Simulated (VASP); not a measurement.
These are PBE GGA, VASP's PBE PAW potentials (set 64) (plane waves; VASP) values and carry that method's errors.

VASP ran on this input.

**INCAR**
```
# general
SYSTEM   =  ZrC
PREC     =  Accurate
ENCUT    =  600
LREAL    =  .False.
LASPH    =  .True.

# electronic loop
EDIFF    =  1E-7
NELM     =  100
ALGO     =  Normal
LMAXMIX  =  4

# smearing
ISMEAR   =  1
SIGMA    =  0.1

# functional
GGA      =  PE

# ions
ISIF     =  2

# output
LWAVE    =  .False.
LCHARG   =  .False.
```

### POSCAR
```
ZrC
1
    0.0000000000     2.3554802709     2.3908124750
    2.3908124750     0.0000000000     2.3908124750
    2.3908124750     2.3554802709     0.0000000000
Zr C
1 1
Direct
  0.0000000000   0.0000000000   0.0000000000
  0.5000000000   0.5000000000   0.5000000000
```

KPOINTS:
```
Automatic
0
Gamma
 12 12 12
0 0 0
```

POTCAR, in this order: Zr_sv C (PBE.64 set). Program: vasp_std.

Output of the run:

OUTCAR:
```
 ion  position               nearest neighbor table
   1  0.000  0.000  0.000-   2 2.36   2 2.36   2 2.39   2 2.39   2 2.39   2 2.39
   2  0.500  0.500  0.500-   1 2.36   1 2.36   1 2.39   1 2.39   1 2.39   1 2.39
  LATTYP: Found a body centered tetragonal cell.
 ALAT       =     3.3811194272
 C/A-ratio  =     1.3933138545
 Subroutine PRICEL returns:
 Original cell was already a primitive cell.
 Subroutine GETGRP returns: Found 16 space group operations
The static configuration has the point symmetry D_4h.
The dynamic configuration has the point symmetry D_4h.
 Subroutine INISYM returns: Found 16 space group operations
 Subroutine IBZKPT returns following result:
 Found    163 irreducible k-points:

 Following reciprocal coordinates:
            Coordinates               Weight
  0.000000  0.000000  0.000000      1.000000
  0.083333  0.000000  0.000000      8.000000
  0.166667  0.000000  0.000000      8.000000
  0.250000  0.000000  0.000000      8.000000
  0.333333  0.000000  0.000000      8.000000
  0.416667  0.000000 -0.000000      8.000000
  0.500000  0.000000  0.000000      4.000000
  0.083333  0.083333  0.000000      4.000000
...
```

OSZICAR:
```
       N       E                     dE             d eps       ncg     rms          rms(c)
DAV:   1     0.120348445856E+03    0.12035E+03   -0.97129E+03  3912   0.150E+03
DAV:   2    -0.161930392625E+02   -0.13654E+03   -0.12893E+03  4564   0.351E+02
DAV:   3    -0.226969069609E+02   -0.65039E+01   -0.63082E+01  5856   0.679E+01
DAV:   4    -0.229601332125E+02   -0.26323E+00   -0.26303E+00  5204   0.124E+01
DAV:   5    -0.229656041369E+02   -0.54709E-02   -0.54731E-02  5624   0.167E+00    0.198E+01
DAV:   6    -0.196120944180E+02    0.33535E+01   -0.17337E+01  4412   0.284E+01    0.743E+00
DAV:   7    -0.194567850141E+02    0.15531E+00   -0.87624E-01  4640   0.741E+00    0.543E+00
DAV:   8    -0.194460708944E+02    0.10714E-01   -0.15440E-01  4228   0.371E+00    0.131E+00
DAV:   9    -0.194421710921E+02    0.38998E-02   -0.31133E-02  5016   0.121E+00    0.448E-01
DAV:  10    -0.194425299036E+02   -0.35881E-03   -0.20336E-03  4576   0.581E-01    0.328E-01
DAV:  11    -0.194423417486E+02    0.18815E-03   -0.72692E-04  4440   0.218E-01    0.172E-02
DAV:  12    -0.194423408315E+02    0.91713E-06   -0.12676E-05  5720   0.389E-02    0.114E-02
DAV:  13    -0.194423404449E+02    0.38660E-06   -0.48443E-07  4712   0.680E-03    0.100E-03
DAV:  14    -0.194423404696E+02   -0.24685E-07   -0.19098E-08  2572   0.123E-03
   1 F= -.19442340E+02 E0= -.19442328E+02  d E =-.380184E-04
```

OUTCAR:
```
------------------------ aborting loop because EDIFF is reached ----------------------------------------
  FORCE on cell =-STRESS in cart. coord.  units (eV):
  Direction    XX          YY          ZZ          XY          YZ          ZX
  --------------------------------------------------------------------------------------
  Total       -1.2999226     -0.5342489     -1.2999226      0.0000000     -0.0000000      0.0000000
  in kB      -77.3441717    -31.7873044    -77.3441717      0.0000000     -0.0000000      0.0000000
  external PRESSURE =     -62.1585492 kB  Pullay stress =       0.0000000 kB
  volume of cell :       26.93
      direct lattice vectors                 reciprocal lattice vectors
     0.000000000  2.355480271  2.390812475    -0.209133926  0.212270935  0.209133926
     2.390812475  0.000000000  2.390812475     0.209133926 -0.212270935  0.209133926
     2.390812475  2.355480271  0.000000000     0.209133926  0.212270935 -0.209133926
 POSITION                                       TOTAL-FORCE (eV/Angst)
 -----------------------------------------------------------------------------------
      0.00000      0.00000      0.00000         0.000000      0.000000     -0.000000
      2.39081      2.35548      2.39081        -0.000000      0.000000      0.000000
 -----------------------------------------------------------------------------------
    total drift:                                0.000000      0.000000      0.000000
  FREE ENERGIE OF THE ION-ELECTRON SYSTEM (eV)
  ---------------------------------------------------
  free  energy   TOTEN  =       -19.4423404696 eV

  energy  without entropy=      -19.4423024512  energy(sigma->0) =      -19.44232780
```
(Selected blocks of OUTCAR.)

The compound is ZrC in the rock salt structure. This cell was strained or had an atom moved on purpose.
